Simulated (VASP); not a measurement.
These are PBE GGA with D4 dispersion, VASP's PBE PAW potentials (set 64) (plane waves; VASP) values and carry that method's errors.

VASP ran on this input.

KPOINTS:
```
Automatic mesh
0
Gamma
10 10 7
0 0 0
```

**INCAR**
```
SYSTEM = P
PREC = Accurate
ENCUT = 520
EDIFF = 1E-7
NELM = 100
ALGO = Normal
LREAL = .FALSE.
LASPH = .TRUE.
ISMEAR = 1
SIGMA = 0.1
GGA = PE
IVDW = 13
LWAVE = .FALSE.
LCHARG = .FALSE.
ISIF = 4
IBRION = 2
NSW = 30
EDIFFG = -0.01
```

File POSCAR:
```
P
1
    1.6900957582    -5.1892667866     0.0000000000
    1.6900957582     5.1892667866     0.0000000000
    0.0000000000     0.0000000000     4.2660303048
P
4
Direct
  0.1062508723   0.8937491277   0.9270105133
  0.3937491277   0.6062508723   0.4270105133
  0.6062508723   0.3937491277   0.5729894867
  0.8937491277   0.1062508723   0.0729894867
```

POTCAR, in this order: P (PBE.64 set). Program: vasp_std.

What VASP printed:

OSZICAR:
```
       N       E                     dE             d eps       ncg     rms          rms(c)
DAV:   1     0.634861273868E+02    0.63486E+02   -0.84782E+03  3472   0.121E+03
DAV:   2    -0.172803279928E+02   -0.80766E+02   -0.78281E+02  4496   0.175E+02
DAV:   3    -0.214585190726E+02   -0.41782E+01   -0.41479E+01  4700   0.422E+01
DAV:   4    -0.215140020983E+02   -0.55483E-01   -0.55434E-01  4378   0.576E+00
DAV:   5    -0.215151429173E+02   -0.11408E-02   -0.11405E-02  4798   0.748E-01    0.951E+00
DAV:   6    -0.214393908591E+02    0.75752E-01   -0.41610E-02  4342   0.130E+00    0.563E+00
DAV:   7    -0.214049853951E+02    0.34405E-01   -0.75249E-02  4504   0.180E+00    0.201E-01
DAV:   8    -0.214051101801E+02   -0.12479E-03   -0.66856E-03  4156   0.578E-01    0.115E-01
DAV:   9    -0.214051730078E+02   -0.62828E-04   -0.29646E-04  4756   0.127E-01    0.655E-02
DAV:  10    -0.214051937768E+02   -0.20769E-04   -0.42076E-05  4192   0.426E-02    0.254E-02
DAV:  11    -0.214052006585E+02   -0.68817E-05   -0.97087E-06  4330   0.268E-02    0.747E-03
DAV:  12    -0.214052009922E+02   -0.33371E-06   -0.40762E-07  4514   0.448E-03    0.207E-03
DAV:  13    -0.214052009525E+02    0.39701E-07   -0.10237E-07  2852   0.242E-03
   1 F= -.22989823E+02 E0= -.22989858E+02  d E =-.229898E+02
       N       E                     dE             d eps       ncg     rms          rms(c)
DAV:   1    -0.214296385167E+02   -0.24438E-01   -0.14320E+00  3472   0.687E+00    0.709E-01
DAV:   2    -0.214382059232E+02   -0.85674E-02   -0.94375E-02  4714   0.207E+00    0.230E-01
DAV:   3    -0.214376926767E+02    0.51325E-03   -0.14431E-03  4248   0.303E-01    0.171E-01
DAV:   4    -0.214375504471E+02    0.14223E-03   -0.12391E-03  4402   0.215E-01    0.389E-02
DAV:   5    -0.214375522353E+02   -0.17882E-05   -0.24160E-04  4136   0.105E-01    0.398E-02
DAV:   6    -0.214375547563E+02   -0.25210E-05   -0.98560E-06  4432   0.227E-02    0.177E-02
DAV:   7    -0.214375542381E+02    0.51821E-06   -0.11483E-06  4608   0.755E-03    0.115E-02
DAV:   8    -0.214375541839E+02    0.54181E-07   -0.29779E-07  3614   0.342E-03
   2 F= -.23021238E+02 E0= -.23021250E+02  d E =-.314153E-01
       N       E                     dE             d eps       ncg     rms          rms(c)
DAV:   1    -0.214407117898E+02   -0.31576E-02   -0.61994E-01  3472   0.453E+00    0.459E-01
DAV:   2    -0.214443831198E+02   -0.36713E-02   -0.40341E-02  4696   0.136E+00    0.165E-01
DAV:   3    -0.214441544887E+02    0.22863E-03   -0.63145E-04  4262   0.199E-01    0.125E-01
DAV:   4    -0.214440898586E+02    0.64630E-04   -0.58559E-04  4384   0.147E-01    0.260E-02
DAV:   5    -0.214440902475E+02   -0.38894E-06   -0.11330E-04  4080   0.721E-02    0.284E-02
DAV:   6    -0.214440917195E+02   -0.14719E-05   -0.45833E-06  4516   0.153E-02    0.121E-02
DAV:   7    -0.214440914461E+02    0.27339E-06   -0.51202E-07  4286   0.508E-03    0.788E-03
DAV:   8    -0.214440914083E+02    0.37736E-07   -0.11821E-07  2384   0.229E-03
   3 F= -.23027075E+02 E0= -.23027058E+02  d E =-.372525E-01
       N       E                     dE             d eps       ncg     rms          rms(c)
DAV:   1    -0.214542857237E+02   -0.10194E-01   -0.42756E-01  3652   0.378E+00    0.428E-01
DAV:   2    -0.214530201416E+02    0.12656E-02   -0.25329E-02  4636   0.112E+00    0.179E-01
DAV:   3    -0.214521717169E+02    0.84842E-03   -0.26906E-03  4420   0.326E-01    0.859E-02
DAV:   4    -0.214521169639E+02    0.54753E-04   -0.51255E-04  4608   0.141E-01    0.305E-02
DAV:   5    -0.214521176044E+02   -0.64051E-06   -0.22173E-05  4092   0.338E-02    0.138E-02
DAV:   6    -0.214521183974E+02   -0.79302E-06   -0.31062E-06  4716   0.123E-02    0.377E-03
DAV:   7    -0.214521183481E+02    0.49311E-07   -0.19587E-07  2798   0.308E-03
   4 F= -.23034121E+02 E0= -.23034057E+02  d E =-.704618E-02
       N       E                     dE             d eps       ncg     rms          rms(c)
DAV:   1    -0.214524626870E+02   -0.34429E-03   -0.99387E-03  3652   0.576E-01    0.637E-02
DAV:   2    -0.214524339280E+02    0.28759E-04   -0.58765E-04  4630   0.171E-01    0.277E-02
DAV:   3    -0.214524143869E+02    0.19541E-04   -0.63457E-05  4420   0.500E-02    0.132E-02
DAV:   4    -0.214524132855E+02    0.11014E-05   -0.11826E-05  4594   0.214E-02    0.468E-03
DAV:   5    -0.214524133065E+02   -0.21004E-07   -0.49103E-07  4060   0.504E-03
   5 F= -.23034267E+02 E0= -.23034195E+02  d E =-.719153E-02
       N       E                     dE             d eps       ncg     rms          rms(c)
DAV:   1    -0.214547420903E+02   -0.23288E-02   -0.14026E-01  3730   0.228E+00    0.368E-01
DAV:   2    -0.214538071920E+02    0.93490E-03   -0.90984E-03  4648   0.674E-01    0.126E-01
DAV:   3    -0.214530800914E+02    0.72710E-03   -0.10901E-03  4192   0.221E-01    0.575E-02
DAV:   4    -0.214529812773E+02    0.98814E-04   -0.47087E-04  4498   0.135E-01    0.132E-02
DAV:   5    -0.214529823523E+02   -0.10750E-05   -0.43179E-05  4276   0.466E-02    0.163E-02
DAV:   6    -0.214529826720E+02   -0.31969E-06   -0.26636E-06  4522   0.116E-02    0.694E-03
DAV:   7    -0.214529826415E+02    0.30451E-07   -0.33871E-07  3958   0.426E-03
   6 F= -.23034772E+02 E0= -.23034778E+02  d E =-.505088E-03
       N       E                     dE             d eps       ncg     rms          rms(c)
DAV:   1    -0.214533652375E+02   -0.38257E-03   -0.16392E-02  3754   0.783E-01    0.127E-01
DAV:   2    -0.214532541448E+02    0.11109E-03   -0.10762E-03  4642   0.232E-01    0.435E-02
DAV:   3    -0.214531680230E+02    0.86122E-04   -0.12845E-04  4210   0.760E-02    0.198E-02
DAV:   4    -0.214531563562E+02    0.11667E-04   -0.56031E-05  4480   0.466E-02    0.451E-03
DAV:   5    -0.214531565797E+02   -0.22346E-06   -0.51316E-06  4306   0.161E-02    0.566E-03
DAV:   6    -0.214531566299E+02   -0.50253E-07   -0.31821E-07  3894   0.401E-03
   7 F= -.23034969E+02 E0= -.23034945E+02  d E =-.702371E-03
```

OUTCAR:
```
------------------------ aborting loop because EDIFF is reached ----------------------------------------
  Edisp (eV):   -1.58181
  FORCE on cell =-STRESS in cart. coord.  units (eV):
  Direction    XX          YY          ZZ          XY          YZ          ZX
  --------------------------------------------------------------------------------------
  Total      -0.58363    -0.58574    -0.57053     0.00000     0.00000     0.00000
  in kB     -12.49618   -12.54126   -12.21575     0.00000     0.00000     0.00000
  external pressure =      -12.42 kB  Pullay stress =        0.00 kB
  volume of cell :       74.83
      direct lattice vectors                 reciprocal lattice vectors
     1.657056792 -5.235511496  0.000000000     0.301739809 -0.095501653  0.000000000
     1.657056792  5.235511496 -0.000000000     0.301739809  0.095501653 -0.000000000
     0.000000000  0.000000000  4.312655187     0.000000000  0.000000000  0.231875714
 POSITION                                       TOTAL-FORCE (eV/Angst)
 -----------------------------------------------------------------------------------
      1.65706      4.16028      3.97644         0.000000     -0.004161      0.001427
      1.65706      1.07523      1.82011         0.000000      0.004161      0.001427
      1.65706     -1.07523      2.49254         0.000000     -0.004161     -0.001427
      1.65706     -4.16028      0.33621         0.000000      0.004161     -0.001427
 -----------------------------------------------------------------------------------
    total drift:                                0.000000      0.000000     -0.000000
  FREE ENERGIE OF THE ION-ELECTRON SYSTEM (eV)
  ---------------------------------------------------
  free  energy   TOTEN  =       -23.0349689429 eV

  energy  without entropy=      -23.0348974048  energy(sigma->0) =      -23.03494510

 reached required accuracy - stopping structural energy minimisation
```
(Selected blocks of OUTCAR.)

**CONTCAR**
```
P
   1.00000000000000
     1.6570567924463577   -5.2355114956958042    0.0000000000000000
     1.6570567924463577    5.2355114956958042   -0.0000000000000000
     0.0000000000000000    0.0000000000000000    4.3126551872882235
  P
     4
Direct
     0.1026866801628293    0.8973133198371707    0.9220400912581019
     0.3973133198371707    0.6026866801628293    0.4220400912581019
     0.6026866801628293    0.3973133198371707    0.5779599087418981
     0.8973133198371707    0.1026866801628293    0.0779599087418981
```

The compound is P in the black structure. This cell is one point of a volume scan, at 1.06 of the reference volume. Symmetry was kept, so distortions that lower it aren't found.
